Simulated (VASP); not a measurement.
# A slab model of 1T-GeClI monolayer

Aim: model 1T-GeClI monolayer by a slab and find how far its highest filled level lies below the vacuum.

Main program and level: VASP 6.6.1; PBE; plane waves and PAW (I, Ge, Cl).

This is a report of a sequence of runs, with most program output left out.

## (1) Starting point

The cell holds 3 atoms: 1 I, 1 Ge and 1 Cl. Cell: a = 3.684 Å, b = 3.684 Å, c = 20.301 Å, α = 90.0°, β = 90.0°, γ = 120.0°. Vacuum lies along c.

Structure file:

```xyz
3
Lattice="3.6843 0.0000 0.0000 -1.8421 3.1907 0.0000 0.0000 0.0000 20.3008" Properties=species:S:1:pos:R:3
I     1.8421    1.0636    9.0000
Ge    0.0000    0.0000   10.4064
Cl    0.0000    2.1271   11.3008
```

## (2) Surface relaxation

The sheet's cell relaxes in its plane with the atoms, while the vacuum is kept.

Input file INCAR:

```
SYSTEM = GeICl
PREC = Normal
ENCUT = 400
EDIFF = 1E-05
NELM = 120
ISMEAR = -1
SIGMA = 0.05
LREAL = .FALSE.
ALGO = Fast
GGA = PE
NBANDS = 15
LORBIT = 11
LWAVE = .FALSE.
LCHARG = .FALSE.
KPAR = 2
IBRION = 2
NSW = 40
ISIF = 3
EDIFFG = -0.02
POTIM = 0.4
IDIPOL = 3
LDIPOL = .TRUE.
DIPOL = 0.5 0.5 0.504
LATTICE_CONSTRAINTS = .TRUE. .TRUE. .FALSE.
```

Input file POSCAR:

```
GeICl
1.0
    3.6842700000      0.0000000000      0.0000000000
   -1.8421350000      3.1906714144      0.0000000000
    0.0000000000      0.0000000000     20.3008001343
I Ge Cl
1 1 1
Direct
    0.6666666667      0.3333333333      0.4433322795
    0.0000000000      0.0000000000      0.5126090043
    0.3333333333      0.6666666667      0.5566677205
```

Input file KPOINTS:

```
Automatic mesh
0
Gamma
12 12 1
0 0 0
```

PAW data sets: I, Ge and Cl (PBE family, release 64).

On the command line:

```console
mpirun -np 2 vasp_std
```

The job ended after 2.4 min (2 MPI ranks of AMD EPYC 7R43, shared host; peak memory 0.38 GiB).

The gap is read on the k-mesh alone, so it is an upper bound where the band edges lie off the mesh. After so large a change of volume the plane waves of the start cell no longer fit, so the final stress carries a basis-set error. The data set Ge keeps the semicore shell frozen, which is cheaper and a little less accurate. The run keeps the 6 symmetry operations of its start, so it cannot find a distortion of lower symmetry.

The steps of the relaxation:

```
step  energy less that of the first step (eV)  largest force (eV/Å)  pressure (GPa)  volume (Å³)
   1                                   0.0000                6.1696           10.61       238.64
   2                                  -3.3315                0.2339           -0.58       355.81
   3                                  -3.3777                0.6370            0.25       332.60
   4                                  -3.3827                0.5368            0.02       337.70
   5                                  -3.3818                0.5773            0.12       335.55
   6                                  -3.4031                0.5444            0.14       332.33
   7                                  -3.4587                0.4451            0.19       322.76
   8                                  -3.5246                0.3740            0.28       304.05
   9                                  -3.4150                0.7560            0.60       268.29
  10                                  -3.5313                0.3551            0.34       296.97
  11                                  -3.5383                0.1590           -0.28       305.10
  12                                  -3.5453                0.0861           -0.03       301.66
  13                                  -3.5453                0.0855           -0.03       301.75
  14                                  -3.5460                0.0244           -0.01       300.20
  15                                  -3.5461                0.0158            0.00       300.35
```

```
cell as run  before  after   change
      a (Å)   3.684  4.133  +12.2 %
      b (Å)   3.684  4.133  +12.2 %
```

The atoms that moved most (Å, along periodic axes as changes of fractional coordinates times the final cell, across vacuum about the mean position):

```
atom     dx     dy      dz  length
 Cl3  0.000  0.000   0.436   0.436
  I1  0.000  0.000  -0.434   0.434
```

The relaxed structure:

```xyz
3
Lattice="4.1332 0.0000 0.0000 -2.0666 3.5795 0.0000 0.0000 0.0000 20.3008" Properties=species:S:1:pos:R:3
I     2.0666    1.1932    8.5657
Ge    0.0000    0.0000   10.4049
Cl    0.0000    2.3863   11.7366
```

This step gave:

| Item | Value |
| --- | --- |
| electronic cycles | 136 |
| electrons | 18 |
| free energy (TOTEN) | -9.496 eV |
| Fermi energy | -2.888 eV |
| metallic | no |
| dipole moment | 0, 0, 0.05336 e·Å |
| gap on the k-mesh | 2.565 eV |
| least direct gap on the k-mesh | 2.876 eV |

The run ended after 15 ionic steps, 3.546 eV below its first step, once forces and stress met EDIFFG = -0.02.

VASP counts the dipole in electrons times Å, so a positive number points the physical dipole along −c.

## (3) Vacuum level and density of states

A static run writes the electrostatic potential without exchange and correlation (LVHAR), which is flat in the vacuum and gives the level to count from. The dipole correction cancels the field that unlike faces would set up across the vacuum.

Input file INCAR:

```
SYSTEM = GeICl
PREC = Normal
ENCUT = 300
EDIFF = 1E-06
NELM = 120
ISMEAR = -1
SIGMA = 0.05
LREAL = .FALSE.
ALGO = Fast
GGA = PE
NBANDS = 22
LORBIT = 11
LWAVE = .FALSE.
LCHARG = .TRUE.
IDIPOL = 3
LDIPOL = .TRUE.
DIPOL = 0.5 0.5 0.504
LVHAR = .TRUE.
LVACPOTAV = .TRUE.
LELF = .TRUE.
NEDOS = 1500
```

Input file POSCAR:

```
GeICl
1.0
    4.1332432527      0.0000000000      0.0000000000
   -2.0666216263      3.5794936568      0.0000000000
    0.0000000000      0.0000000000     20.3008001343
I Ge Cl
1 1 1
Direct
    0.6666666667      0.3333333333      0.4219387722
    0.0000000000      0.0000000000      0.5125364027
    0.3333333333      0.6666666667      0.5781338294
```

KPOINTS is that of step 2.

On the command line:

```console
mpirun -np 2 vasp_std
```

Run time: 28 s. Hardware: 2 MPI ranks; peak memory 0.29 GiB; 53 s of CPU time.

Numbers from this step:

| Quantity | Value |
| --- | --- |
| electronic cycles | 19 |
| free energy (TOTEN) | -9.499 eV |
| Fermi energy | -2.911 eV |
| dipole moment | 0, 0, 0.05355 e·Å |
| vacuum levels | 2.865, 2.208 eV |
| ionisation potentials of the upper and lower face | 6.894, 6.237 eV |
| electron affinities of the upper and lower face | 4.328, 3.671 eV |

The density of states has structure finer than the step of the table below, so its rows give means over 0.5 eV, whole bins alone (the curve runs from -12.0 to 10.5 eV). Peaks (eV: height): total -1.24: 7.04, 4.53: 5.91, 9.41: 5.90, 10.31: 7.30; I s -11.32: 3.21; I p -2.24: 0.513, -1.24: 2.24, -0.07: 1.51, 4.53: 0.539; Ge s -7.03: 1.96, -0.07: 0.851; Ge p -3.41: 0.325, 3.81: 1.50, 4.16: 1.84, 4.53: 1.93.

Table of density of states by energy, zero at the valence-band top; means over each step; values in states/eV/cell:

```
energy (eV)    total      I s      I p     Ge s     Ge p     Cl p
      -11.5     2.89     2.05  0.00493   0.0420   0.0138  0.00126
      -11.0    0.630    0.465   7.7e-4  0.00356  0.00306   2.1e-4
      -10.5        0        0        0        0        0        0
      -10.0        0        0        0        0        0        0
       -9.5        0        0        0        0        0        0
       -9.0        0        0        0        0        0        0
       -8.5        0        0        0        0        0        0
       -8.0        0        0        0        0        0        0
       -7.5   0.0531   4.8e-4  0.00163   0.0281        0  0.00309
       -7.0     2.44   0.0528   0.0745     1.27   4.7e-4    0.141
       -6.5     1.37   0.0831   0.0449    0.673   4.1e-4   0.0709
       -6.0    0.136   0.0103  0.00533   0.0641   2.0e-5  0.00635
       -5.5        0        0        0        0        0        0
       -5.0        0        0        0        0        0        0
       -4.5        0        0        0        0        0        0
       -4.0   0.0218   9.4e-5  0.00311   3.2e-6  0.00209  0.00521
       -3.5     2.16   0.0108    0.272  0.00139    0.200    0.593
       -3.0     2.85   0.0115    0.286  0.00332    0.241    0.985
       -2.5     3.72  0.00673    0.321  0.00572    0.282     1.53
       -2.0     2.44  0.00579    0.291  0.00574    0.142    0.991
       -1.5     3.25  0.00483    0.887   0.0258   0.0545    0.918
       -1.0     4.25  0.00549     1.57   0.0294   0.0544    0.795
       -0.5     2.50   9.9e-4    0.942    0.194   0.0526    0.323
        0.0     2.80   5.3e-4    0.787    0.428   0.0399    0.581
        0.5  0.00566        0  0.00159   8.8e-4   7.7e-5  0.00119
        1.0        0        0        0        0        0        0
        1.5        0        0        0        0        0        0
        2.0   4.2e-5        0        0        0   1.1e-5        0
        2.5   0.0878  0.00358  0.00581   5.1e-4   0.0283   2.2e-4
        3.0     1.24   0.0191   0.0970  0.00299    0.407   0.0310
        3.5     2.59   0.0355    0.195  0.00173    0.895    0.140
        4.0     3.97   0.0340    0.303  0.00259     1.43    0.337
        4.5     4.06   0.0539    0.370  0.00493     1.38    0.449
        5.0   0.0494   8.8e-4  0.00458   6.4e-5   0.0159  0.00600
        5.5   0.0310   1.8e-4   9.4e-4   1.5e-4   1.1e-4   9.4e-6
        6.0    0.823  0.00244   0.0235  0.00171  0.00862  0.00549
        6.5     2.35  0.00273   0.0477  0.00251   0.0280   0.0327
        7.0     2.61  0.00653   0.0505  0.00552   0.0256   0.0354
        7.5     3.38  0.00992   0.0854  0.00408   0.0430   0.0532
        8.0     4.44   0.0166    0.112  0.00579   0.0642   0.0686
        8.5     5.21   0.0147    0.146  0.00825   0.0672   0.0963
        9.0     4.43   0.0158    0.102   0.0153   0.0817   0.0472
        9.5     4.92   0.0115   0.0782  0.00915   0.0858   0.0526
       10.0     4.71  0.00773   0.0406  0.00888   0.0788   0.0370
```

Zero at the Fermi level. The planar average of the electrostatic potential by height:

```
height (Å)  planar average of the electrostatic potential (eV)
         0                                                5.45
         1                                                5.12
         2                                                5.12
         3                                                5.12
         4                                                5.12
         5                                                5.12
         6                                                5.09
         7                                                4.60
         8                                               -5.20
         9                                               -8.61
        10                                               -3.31
        11                                               -3.49
        12                                               -4.39
        13                                                5.31
        14                                                5.76
        15                                                5.78
        16                                                5.78
        17                                                5.78
        18                                                5.78
        19                                                5.78
        20                                                5.73
```

Density of states in the PAW spheres, an atom over height of the layer and energy from the Fermi level.

Values in states/eV, 22 rows by 3 columns, each cell a mean:
```
0.00 0.00 0.00
0.00 0.00 0.00
0.00 0.00 0.00
0.02 0.01 0.02
0.92 0.54 0.68
0.96 0.32 0.38
1.21 0.13 0.41
1.77 0.13 1.28
0.47 0.07 0.60
0.30 0.15 0.98
0.37 0.29 1.58
0.28 0.28 1.27
0.33 0.25 0.88
0.26 0.18 0.52
0.01 0.01 0.01
0.00 0.00 0.00
0.00 0.00 0.00
0.00 0.00 0.00
0.00 0.00 0.00
0.00 0.01 0.00
0.09 0.42 0.08
0.13 0.84 0.13
```
Columns: height of the layer (Å) from 8.6 to 11.7 (not evenly spaced); rows upwards: energy from the Fermi level (eV) from -7.9 to 0.5.

ELF in the ca plane at fractional y = 0.000, with atoms of Ge within 0.2 Å of it. It is the smooth field of the valence electrons, not physical close to the nuclei.

Ten even steps from '0' (0.00 × 1e-1) to '9' (9.43 × 1e-1), each cell a mean:
```
00000000000000001389999840000000000000000000
00000000000001112368998520000000000000000000
00000000000124554345664222110000000000000000
00000000001357787632212355431000000000000000
00000000002468888741013677642000000000000000
00000002312468888752013677642000000000000000
00000000001357888642112456545100000000000000
00000000011235666434443232210000000000000000
00000000000012232358987411000100000000000000
00000000000000001379999730000000000000000000
00000000000000001489999951000000000000000000
```
Columns run along c (16.0 Å, from fractional 0.15 to 0.94 of the cell), rows up along a (4.1 Å). Atoms in or near the plane, at fractional coordinates: Ge at (0.51, 0.00).

Valence density in the ca plane at fractional y = 0.000, with atoms of Ge within 0.2 Å of it. It is the smooth field of the valence electrons, not physical close to the nuclei.

Values in e/Å³, 6 rows by 16 columns, each cell a mean:
```
0.00 0.00 0.00 0.00 0.00 0.00 0.02 0.08 0.28 0.28 0.11 0.01 0.00 0.00 0.00 0.00
0.00 0.00 0.00 0.00 0.00 0.01 0.07 0.16 0.18 0.19 0.11 0.03 0.00 0.00 0.00 0.00
0.00 0.00 0.00 0.00 0.00 0.02 0.16 0.29 0.12 0.10 0.20 0.06 0.00 0.00 0.00 0.00
0.00 0.00 0.00 0.00 0.00 0.02 0.14 0.26 0.12 0.11 0.17 0.05 0.00 0.00 0.00 0.00
0.00 0.00 0.00 0.00 0.00 0.01 0.05 0.12 0.22 0.25 0.10 0.02 0.00 0.00 0.00 0.00
0.00 0.00 0.00 0.00 0.00 0.00 0.02 0.07 0.27 0.25 0.12 0.01 0.00 0.00 0.00 0.00
```
Columns run along c (16.0 Å, from fractional 0.07 to 0.86 of the cell), rows up along a (4.1 Å). Atoms in or near the plane, at fractional coordinates: Ge at (0.51, 0.00).

Electrostatic potential energy in the ca plane at fractional y = 0.000, with atoms of Ge within 0.2 Å of it. With pseudopotentials it is smooth inside the atoms' cores, unlike the true potential.

Values in eV, 6 rows by 16 columns, each cell a mean:
```
  2   2   2   2   2   2   2  -1 -17 -19  -3   2   3   3   3   3
  2   2   2   2   2   2   1  -1  -5  -7   0   2   3   3   3   3
  2   2   2   2   2   2  -1  -4  -1   0   0   2   3   3   3   3
  2   2   2   2   2   2  -1  -4  -1  -1   0   2   3   3   3   3
  2   2   2   2   2   2   1  -1  -8 -12  -1   2   3   3   3   3
  2   2   2   2   2   2   2  -1 -17 -16  -4   2   3   3   3   3
```
Columns run along c (16.0 Å, from fractional 0.07 to 0.86 of the cell; values clipped at the 3rd and 97th percentile), rows up along a (4.1 Å). Atoms in or near the plane, at fractional coordinates: Ge at (0.51, 0.00).

The map of layer states is cut here 0.5 eV above the Fermi level, so it leaves out the states above that.

The vacuum level lies 6.89 eV above the highest filled level at the upper face; the two faces differ by 0.66 eV, the step that the slab's dipole of 0.054 e·Å makes.

VASP counts the dipole in electrons times Å, so a positive number points the physical dipole along −c.

The program found no field-free point at its default tolerance, but its printed level agrees with the flat part of the planar average.

## (4) The slab in a field, field -0.1

A field across the slab, with the atoms held, gives the electronic response: the dipole changes linearly with the field, and the energy has a linear term from the slab's own dipole and a quadratic one from its polarisability.

Input file INCAR:

```
SYSTEM = GeICl
PREC = Normal
ENCUT = 300
EDIFF = 1E-06
NELM = 120
ISMEAR = -1
SIGMA = 0.05
LREAL = .FALSE.
ALGO = Fast
GGA = PE
NBANDS = 15
LORBIT = 11
LWAVE = .FALSE.
LCHARG = .FALSE.
KPAR = 2
IDIPOL = 3
LDIPOL = .TRUE.
DIPOL = 0.5 0.5 0.504
EFIELD = -0.1
LVHAR = .TRUE.
```

POSCAR is that of step 3.

KPOINTS is that of step 3.

On the command line:

```console
mpirun -np 2 vasp_std
```

The job ended after 18 s (2 MPI ranks; peak memory 0.3 GiB).

This step gave:

* electronic cycles: 18
* free energy (TOTEN): -9.495 eV
* Fermi energy: -2.927 eV
* dipole moment: 0, 0, 0.01359 e·Å
* gap on the k-mesh: 2.567 eV
* least direct gap on the k-mesh: 2.886 eV

Zero at the Fermi level. Table of planar average of the electrostatic potential by height:

```
height (Å)  planar average of the electrostatic potential (eV)
       0.0                                                5.47
       0.5                                                4.42
       1.0                                                4.47
       1.5                                                4.52
       2.0                                                4.57
       2.5                                                4.62
       3.0                                                4.67
       3.5                                                4.72
       4.0                                                4.77
       4.5                                                4.82
       5.0                                                4.87
       5.5                                                4.91
       6.0                                                4.94
       6.5                                                4.90
       7.0                                                4.54
       7.5                                                2.85
       8.0                                               -5.22
       8.5                                               -12.0
       9.0                                               -8.62
       9.5                                               -1.42
      10.0                                               -3.32
      10.5                                               -3.34
      11.0                                               -3.48
      11.5                                               -6.12
      12.0                                               -4.37
      12.5                                                3.27
      13.0                                                5.38
      13.5                                                5.80
      14.0                                                5.92
      14.5                                                5.99
      15.0                                                6.04
      15.5                                                6.09
      16.0                                                6.14
      16.5                                                6.19
      17.0                                                6.24
      17.5                                                6.29
      18.0                                                6.34
      18.5                                                6.39
      19.0                                                6.44
      19.5                                                6.49
      20.0                                                6.38
```

Energy at zero smearing: -9.49522 eV.

[end of part 1 of 2]

[Lines on the potential files, build, host, timing and source positions are cut from VASP's logs without a mark.]

[Logs are printed without paths, hosts, clocks, repeated set-up lines and the standing remarks that a program may print on its own settings, such as how far it seeks lower states.]

[Hosts, paths, dates, database ids (printed as entryN), source tags and the programs' standing remarks are cut or masked in the printed files.]

[Runs that stopped without an error message from VASP are left out.]

[In band tables of VASP the shares of atoms and orbitals are scaled to a sum of 1 inside the atoms' spheres.]
